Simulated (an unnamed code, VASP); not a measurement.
**Two plane-wave programs on CaVO2**

```
Ca V O
1.0
     3.90170    0.00000    0.00000
     0.00000    3.90170    0.00000
     0.00000    0.00000    3.36374
Ca V O
1 1 2
Direct
  0.50000 0.50000 0.50000
  0.00000 0.00000 0.00000
  0.50000 0.00000 0.00000
  0.00000 0.50000 0.00000
```

The cell was built by a generator and needn't be a form met in nature.

Alike in both runs: task density of states; functional r2SCAN; k mesh 7 × 7 × 8; no spin polarisation.

```csv
,VASP,unnamed code
version,VASP 6.6.1,unnamed code
potentials or method,"VASP PAW PBE potentials, release 64 (Ca_sv, V_sv, O)",PAW plane waves
plane-wave cutoff (eV),520,500
occupations,tetrahedron,"cold, width 0.0606 eV"
valence electrons in the cell,35,35
```

```csv
,VASP,unnamed code,unnamed code less VASP
pressure (GPa),-10.4,-11.2,-0.72
largest component of the traceless stress (GPa),2.78,2.88,+0.106
```

Caveats: the PAW data sets were made with another functional, which shifts forces and pressure a little (VASP); an odd number of electrons without spin polarisation forces a metal; a magnetic or distorted state may lie lower; the run has no spin polarisation; semilocal functionals often make such compounds metallic where correlation or magnetic order opens a gap, which also shifts bond lengths; tetrahedron occupations give inexact forces and stress in metals. With open d or f shells a metallic result of r2SCAN can be an artefact of self-interaction; +U or a hybrid may open a gap.
